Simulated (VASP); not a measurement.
# Native point defects of WS2 (Tungstenite), part 7 of 17

Which native defect is cheapest in WS2 (Tungstenite), and how does that change with the growth condition? The start is a cell from a database of measured crystal structures.

VASP 6.6.1, plane waves and PAW; the level of theory is named at each step.

So far. Step 7 (Reference W): The run ended after 3 ionic steps, 0.018 eV below its first step, once forces and stress met EDIFFG = -0.02. Step 7 (Reference W): Energy at zero smearing: -14.20590 eV.

The database entry behind the starting cell differs from later determinations by our own check (an axis about 1.4 % long against later determinations), so it need not match the best structure at ambient conditions.

## (8) Relaxing the defect, 53 atoms, charge 0, defect W vacancy

This step: LDA, no spin polarisation; plane waves and PAW (W, S) (VASP 6.6.1).

System of this step: Tungstenite. The cell holds 53 atoms: 17 W and 36 S. Its edges and angles: a = 9.369 Å, b = 9.369 Å, c = 12.133 Å, α = 90.0°, β = 90.0°, γ = 120.0°. It derives from WS2 (Tungstenite). Nearest the centre at fractional (0.222, 0.111, 0.750): S47 at 2.35 Å, S29 at 2.38 Å, S48 at 2.39 Å, S45 at 2.39 Å, S27 at 2.41 Å, S30 at 2.44 Å, W4 at 3.09 Å, W1 at 3.12 Å.

Atoms within 3.3 Å of the defect's centre start slightly displaced, with symmetry off, so that a distortion can develop. The atoms relax at the host's fixed cell.

Contents of INCAR:

```
SYSTEM = W17S36
PREC = Normal
ENCUT = 300
EDIFF = 1E-05
NELM = 120
ISMEAR = 0
SIGMA = 0.05
LREAL = Auto
ALGO = Fast
GGA = CA
NBANDS = 200
LASPH = .TRUE.
LORBIT = 11
LWAVE = True
LCHARG = .TRUE.
NCORE = 8
IBRION = 2
NSW = 50
ISIF = 2
EDIFFG = -0.03
POTIM = 0.4
MAXMIX = 40
ISYM = 0
```

Contents of POSCAR:

```
W17S36
1.0
    9.3686277393      0.0000000000      0.0000000000
   -4.6843138698      8.1134696208      0.0000000000
    0.0000000000      0.0000000000     12.1333678035
W S
17 36
Direct
    0.2223806000      0.4439559800      0.7515834600
    0.2215678000      0.7757971100      0.7508940500
    0.5614821400      0.1146130000      0.7482600000
    0.5503511600      0.4421398500      0.7501021800
    0.5555555600      0.7777777800      0.7500000000
    0.8855378300      0.1090986800      0.7492179400
    0.8888888900      0.4444444400      0.7500000000
    0.8920347500      0.7753181800      0.7508691200
    0.1111111100      0.2222222200      0.2500000000
    0.1111111100      0.5555555600      0.2500000000
    0.1111111100      0.8888888900      0.2500000000
    0.4444444400      0.2222222200      0.2500000000
    0.4444444400      0.5555555600      0.2500000000
    0.4444444400      0.8888888900      0.2500000000
    0.7777777800      0.2222222200      0.2500000000
    0.7777777800      0.5555555600      0.2500000000
    0.7777777800      0.8888888900      0.2500000000
    0.2222222200      0.1111111100      0.3788538100
    0.2222222200      0.4444444400      0.3788538100
    0.2222222200      0.7777777800      0.3788538100
    0.5555555600      0.1111111100      0.3788538100
    0.5555555600      0.4444444400      0.3788538100
    0.5555555600      0.7777777800      0.3788538100
    0.8888888900      0.1111111100      0.3788538100
    0.8888888900      0.4444444400      0.3788538100
    0.8888888900      0.7777777800      0.3788538100
    0.1149701700      0.2296261800      0.8793199300
    0.1111111100      0.5555555600      0.8788538100
    0.1081852400      0.8912198700      0.8802907600
    0.4471947500      0.2194320300      0.8830301600
    0.4444444400      0.5555555600      0.8788538100
    0.4444444400      0.8888888900      0.8788538100
    0.7777777800      0.2222222200      0.8788538100
    0.7777777800      0.5555555600      0.8788538100
    0.7777777800      0.8888888900      0.8788538100
    0.2222222200      0.1111111100      0.1211461900
    0.2222222200      0.4444444400      0.1211461900
    0.2222222200      0.7777777800      0.1211461900
    0.5555555600      0.1111111100      0.1211461900
    0.5555555600      0.4444444400      0.1211461900
    0.5555555600      0.7777777800      0.1211461900
    0.8888888900      0.1111111100      0.1211461900
    0.8888888900      0.4444444400      0.1211461900
    0.8888888900      0.7777777800      0.1211461900
    0.1147045700      0.2271120800      0.6211117800
    0.1111111100      0.5555555600      0.6211461900
    0.1058085500      0.8934320100      0.6219859100
    0.4464877500      0.2235948600      0.6220925600
    0.4444444400      0.5555555600      0.6211461900
    0.4444444400      0.8888888900      0.6211461900
    0.7777777800      0.2222222200      0.6211461900
    0.7777777800      0.5555555600      0.6211461900
    0.7777777800      0.8888888900      0.6211461900
```

Contents of KPOINTS:

```
Automatic mesh
0
Gamma
2 2 1
0 0 0
```

The projector-augmented-wave data sets are W and S (LDA family, release 64).

Launch:

```console
mpirun -np 8 vasp_std
```

The program printed:

```text
[banner, memory and clock lines left out]
running    8 mpi-ranks, on    1 nodes
 distrk:  each k-point on    8 cores,    1 groups
 distr:  one band on    8 cores,    1 groups

 POSCAR found type information on POSCAR W S
 POSCAR found :  2 types and      53 ions
 [... a notice as in an earlier step ...]

 LDA part: xc-table for (Slater(with rela. corr.)+CA(PZ))
 , standard interpolation
 POSCAR, INCAR and KPOINTS ok, starting setup
 FFT: planning ... GRIDC
 FFT: planning ... GRID_SOFT
 FFT: planning ... GRID
 WAVECAR not read
 entering main loop
       N       E                     dE             d eps       ncg     rms          rms(c)
DAV:   1     0.114676625600E+04    0.11468E+04   -0.10324E+05  1624   0.910E+02
DAV:   2    -0.354292734555E+03   -0.15011E+04   -0.14289E+04  2032   0.223E+02
DAV:   3    -0.473066119662E+03   -0.11877E+03   -0.11677E+03  1976   0.640E+01
DAV:   4    -0.477351249610E+03   -0.42851E+01   -0.42613E+01  2184   0.122E+01
DAV:   5    -0.477454641643E+03   -0.10339E+00   -0.10305E+00  2024   0.190E+00    0.128E+02
RMM:   6    -0.455597224845E+03    0.21857E+02   -0.90286E+01  1678   0.137E+01    0.526E+01
RMM:   7    -0.453308265172E+03    0.22890E+01   -0.24500E+01  1600   0.873E+00    0.283E+01
RMM:   8    -0.451961097687E+03    0.13472E+01   -0.10437E+01  1650   0.560E+00    0.365E+00
RMM:   9    -0.452027065689E+03   -0.65968E-01   -0.26807E+00  1832   0.278E+00    0.274E+00
RMM:  10    -0.451942151539E+03    0.84914E-01   -0.39977E-01  1689   0.110E+00    0.137E+00
RMM:  11    -0.451927241880E+03    0.14910E-01   -0.18174E-01  1646   0.661E-01    0.856E-01
RMM:  12    -0.451925717534E+03    0.15243E-02   -0.60089E-02  1829   0.367E-01    0.495E-01
RMM:  13    -0.451925462745E+03    0.25479E-03   -0.12325E-02  1826   0.158E-01    0.361E-01
RMM:  14    -0.451925063090E+03    0.39966E-03   -0.34294E-03  1816   0.814E-02    0.206E-01
RMM:  15    -0.451924941637E+03    0.12145E-03   -0.17329E-03  1669   0.603E-02    0.833E-02
RMM:  16    -0.451924904279E+03    0.37358E-04   -0.47342E-04  1773   0.347E-02    0.454E-02
RMM:  17    -0.451924900191E+03    0.40876E-05   -0.12613E-04  1571   0.163E-02    0.284E-02
RMM:  18    -0.451924898570E+03    0.16209E-05   -0.28540E-05  1057   0.775E-03
   1 F= -.45192490E+03 E0= -.45190644E+03  d E =-.451925E+03
 curvature:   0.00 expect dE= 0.000E+00 dE for cont linesearch  0.000E+00
 trial: gam= 0.00000 g(F)=  0.560E+00 g(S)=  0.000E+00 ort = 0.000E+00 (trialstep = 0.100E+01)
 search vector abs. value=  0.560E+00
 bond charge predicted
       N       E                     dE             d eps       ncg     rms          rms(c)
DAV:   1    -0.452118323978E+03   -0.19342E+00   -0.47263E+01  1616   0.110E+01    0.472E+00
RMM:   2    -0.452196760417E+03   -0.78436E-01   -0.10121E+00  1600   0.201E+00    0.146E+00
RMM:   3    -0.452208387655E+03   -0.11627E-01   -0.20955E-01  1760   0.762E-01    0.116E+00
RMM:   4    -0.452205059728E+03    0.33279E-02   -0.42694E-02  1683   0.326E-01    0.905E-01
RMM:   5    -0.452200904923E+03    0.41548E-02   -0.20776E-02  1613   0.229E-01    0.213E-01
RMM:   6    -0.452201058628E+03   -0.15371E-03   -0.68126E-03  1838   0.121E-01    0.142E-01
RMM:   7    -0.452200909775E+03    0.14885E-03   -0.13335E-03  1894   0.483E-02    0.915E-02
RMM:   8    -0.452200832734E+03    0.77041E-04   -0.71328E-04  1637   0.356E-02    0.440E-02
RMM:   9    -0.452200838309E+03   -0.55752E-05   -0.20871E-04  1676   0.225E-02    0.301E-02
RMM:  10    -0.452200834424E+03    0.38847E-05   -0.43558E-05  1205   0.104E-02
   2 F= -.45220083E+03 E0= -.45218202E+03  d E =-.275936E+00
[... from here on, the cycles between the ionic steps are left out ...]
   3 F= -.45220110E+03 E0= -.45218227E+03  d E =-.276205E+00
   4 F= -.45223391E+03 E0= -.45221433E+03  d E =-.328108E-01
   5 F= -.45223604E+03 E0= -.45221627E+03  d E =-.349376E-01
   6 F= -.45224307E+03 E0= -.45222305E+03  d E =-.702826E-02
   7 F= -.45224381E+03 E0= -.45222371E+03  d E =-.776602E-02
   8 F= -.45224661E+03 E0= -.45222649E+03  d E =-.280086E-02
   9 F= -.45224692E+03 E0= -.45222681E+03  d E =-.311521E-02
  10 F= -.45224838E+03 E0= -.45222819E+03  d E =-.146204E-02
  11 F= -.45224847E+03 E0= -.45222825E+03  d E =-.155091E-02
  12 F= -.45224908E+03 E0= -.45222869E+03  d E =-.609055E-03
  13 F= -.45224909E+03 E0= -.45222873E+03  d E =-.621059E-03
 curvature:  -1.17 expect dE=-0.569E-03 dE for cont linesearch -0.398E-05
 trial: gam= 0.36508 g(F)=  0.487E-03 g(S)=  0.000E+00 ort = 0.869E-04 (trialstep = 0.131E+01)
 search vector abs. value=  0.846E-03
 bond charge predicted
       N       E                     dE             d eps       ncg     rms          rms(c)
DAV:   1    -0.452249297472E+03   -0.19924E-03   -0.83488E-02  1648   0.482E-01    0.156E-01
RMM:   2    -0.452249577561E+03   -0.28009E-03   -0.28625E-03  1600   0.104E-01    0.145E-01
RMM:   3    -0.452249518293E+03    0.59268E-04   -0.50361E-04  1658   0.434E-02    0.755E-02
RMM:   4    -0.452249507991E+03    0.10302E-04   -0.14321E-04  1622   0.192E-02    0.608E-02
RMM:   5    -0.452249500616E+03    0.73753E-05   -0.37769E-05  1178   0.101E-02
  14 F= -.45224950E+03 E0= -.45222907E+03  d E =-.406609E-03
 trial-energy change:   -0.000407  1 .order   -0.000431   -0.000678   -0.000185
 step:   1.7945(harm=  1.7945)  dis= 0.00247  next Energy=  -452.249560 (dE=-0.466E-03)
 reached required accuracy - stopping structural energy minimisation
 writing wavefunctions
```

Run time: 2.2 min. Hardware: 8 MPI ranks of Intel Xeon 6975P-C (Granite Rapids), shared host; peak memory 1.1 GiB.

Parts of OUTCAR (step 8):

```text
   k-points           NKPTS =      4   k-points in BZ     NKDIM =      4   number of bands    NBANDS=    200

   NELECT =     318.0000    total number of electrons

 E-fermi :   6.2392

 k-point     1 :       0.0000    0.0000    0.0000
  band No.  band energies     occupation
    ...
    155       5.7492      2.00000
    156       5.7496      2.00000
    157       5.8362      2.00000
    158       6.2488      0.78540
    159       6.2511      0.73685
    160       6.6614      0.00000
    161       6.6777      0.00000
    162       6.7785      0.00000
    163       7.7618      0.00000
    164       7.7618      0.00000
    ...

  Total        0.3723237     -0.2510508     -0.6520658     -0.0063514     -0.0193625      0.0527068
  in kB        0.6467960     -0.4361223     -1.1327604     -0.0110335     -0.0336363      0.0915615
  external PRESSURE =      -0.3073622 kB  Pullay stress =       0.0000000 kB

 POSITION                                       TOTAL-FORCE (eV/Angst)
 -----------------------------------------------------------------------------------
     -0.02338      3.58608      9.10342         0.014725     -0.004267     -0.001253
     -1.59016      6.31536      9.10330         0.010410      0.007434      0.006235
      4.67878      0.92782      9.10587        -0.018575     -0.004280      0.010182
      3.14441      3.58265      9.10458        -0.002791      0.012601     -0.003296
      1.56102      6.31061      9.10274         0.005064      0.002654      0.007768
      7.81763      0.92737      9.09951        -0.001739     -0.004067      0.009646
      6.24584      3.61289      9.10238         0.002800      0.000442      0.014057
      4.71061      6.31168      9.10393         0.006185      0.006972      0.000515
     -0.00036      1.80239      3.03387        -0.000801     -0.000703     -0.003088
     -1.56228      4.50748      3.03402        -0.001181     -0.001482     -0.002207
     -3.12430      7.21261      3.03378        -0.000587      0.000952     -0.006675
      3.12177      1.80250      3.03374        -0.001064     -0.000888     -0.006332
      1.56123      4.50535      3.03407        -0.000925      0.000872     -0.004401
     -0.00207      7.21319      3.03429        -0.002134     -0.000284     -0.005677
      6.24553      1.80252      3.03406        -0.001083      0.000844     -0.006113
      4.68360      4.50761      3.03382        -0.001162      0.000256     -0.005963
      3.12449      7.21305      3.03410        -0.001697      0.000160     -0.007121
      1.56060      0.90134      4.59587        -0.000433     -0.000189      0.004763
     -0.00059      3.60371      4.59704        -0.001806     -0.000611      0.003185
     -1.56449      6.31193      4.59701        -0.000033     -0.001692      0.003995
      4.68245      0.90284      4.59688        -0.000491     -0.000686      0.003166
      3.12296      3.60385      4.59676        -0.001257      0.001262      0.004365
      1.56189      6.31078      4.59407        -0.001524     -0.000642      0.003415
      7.80800      0.90188      4.59723        -0.000097     -0.000404      0.003099
[...]
-----------------------------------------------------------------------------------
    total drift:                                0.050172      0.031147     -0.006074

  FREE ENERGIE OF THE ION-ELECTRON SYSTEM (eV)
  ---------------------------------------------------
  free  energy   TOTEN  =      -452.2495006155 eV

  energy  without entropy=     -452.2086477545  energy(sigma->0) =     -452.22907418

[... 4 parts as in an earlier step ...]

[... 8 further parts left out ...]
```

Relaxation path:

```tsv
step	energy less that of the first step (eV)	largest force (eV/Å)
1	0.0000	1.4713
2	-0.2759	0.3969
3	-0.2762	0.3879
4	-0.3090	0.1637
5	-0.3111	0.2174
6	-0.3182	0.0925
7	-0.3189	0.1265
8	-0.3217	0.0689
9	-0.3220	0.0668
10	-0.3235	0.0506
11	-0.3236	0.0573
12	-0.3242	0.0398
13	-0.3242	0.0360
14	-0.3246	0.0216
```

The atoms that moved most (Å):

```tsv
atom	dx	dy	dz	length
S30	-0.030	0.026	-0.068	0.078
S47	0.068	-0.022	0.025	0.076
S27	0.000	-0.055	-0.032	0.064
W4	0.059	-0.005	0.003	0.060
S29	0.035	-0.008	-0.042	0.056
W6	0.032	0.042	0.009	0.054
W3	-0.045	-0.002	0.027	0.052
S45	-0.015	-0.034	0.026	0.045
```

Numbers from this step:

```
electronic cycles       : 93
electrons               : 318
free energy (TOTEN)     : -452.2495 eV
energy at zero smearing : -452.2291 eV
Fermi energy            : 6.239 eV
```

Valence density in the ac plane at fractional y = 0.111, through the centre, with atoms of W and S within 0.45 Å of it. It is the smooth field of the valence electrons, not physical close to the nuclei.

Ten even steps from '_' (0.0 e/Å³) to '@' (1.1 e/Å³), each cell a mean:
```
____________________________________________________
::::::..________..::::::..________..::::....______..
==++==::..____..::==++==::......::--====--::......::
======::..______::--====----::::----======--::::::--
--::....__________..::--====++++==--------==++++====
::..________________..::==++##**++--::::--++**##**==
::....____________....::==++****==--::::--==++**++==
----::..________..::------======------------======--
==++==::..____..::==++==--::..::::--++++==::::..::--
--==--::..______::--==--::..____..::====--....__....
........__________......__________........__________
____________________________________________________
________..::::..________..::--::..________..::--::..
..__..--**@@@@##--..__..==%%@@@@++::____::++@@@@%%==
--..::++@@====@@**::..::##%%--**@@==....--%%##--%%##
--::::++@@%%%%@@**::..--##@@##@@%%==::::==%%@@##@@##
--::::--++****++==::::--==++****++--::::--==******==
--------::::::::--------::::::::::--------::::::::::
----------------------------------------------------
--::::==##%%%%##==::::--++%%%%%%**==::::--**%%%%%%++
--..::++@@++++@@**::..--##@@==##@@==::..==@@##--%%%%
::....==@@####@@++....::**@@**%%%%--....--%%%%**@@##
______..==####==::______::++##**--..____..--**##++::
__________......__________......____________......__
```
Columns run along a (9.4 Å), rows up along c (12.1 Å). Atoms in or near the plane, at fractional coordinates: W at (0.56, 0.75), W at (0.89, 0.75), S at (0.22, 0.38), S at (0.56, 0.38), S at (0.89, 0.38), S at (0.22, 0.12), S at (0.56, 0.12), S at (0.89, 0.12).

The run ended after 14 ionic steps, 0.325 eV below its first step, once the forces on the free atoms met EDIFFG = -0.03.

The 6 first neighbours (S) lie 2.39 Å from the site in the perfect crystal and 2.37 Å on average after the relaxation (-0.8 %).

Levels at the Fermi energy are partly filled: the carrier is shared among close levels or spread over a band.

(Part 7 of 17 ends here.)

[Lines on the potential files, build, host, timing and source positions are cut from VASP's logs without a mark.]

[Logs are printed without paths, hosts, clocks, repeated set-up lines and the standing remarks that a program may print on its own settings, such as how far it seeks lower states.]

[Hosts, paths, dates, database ids (printed as entryN), source tags and the programs' standing remarks are cut or masked in the printed files.]

[In band tables of VASP the shares of atoms and orbitals are scaled to a sum of 1 inside the atoms' spheres.]

[Runs that stopped without an error message from VASP are left out.]
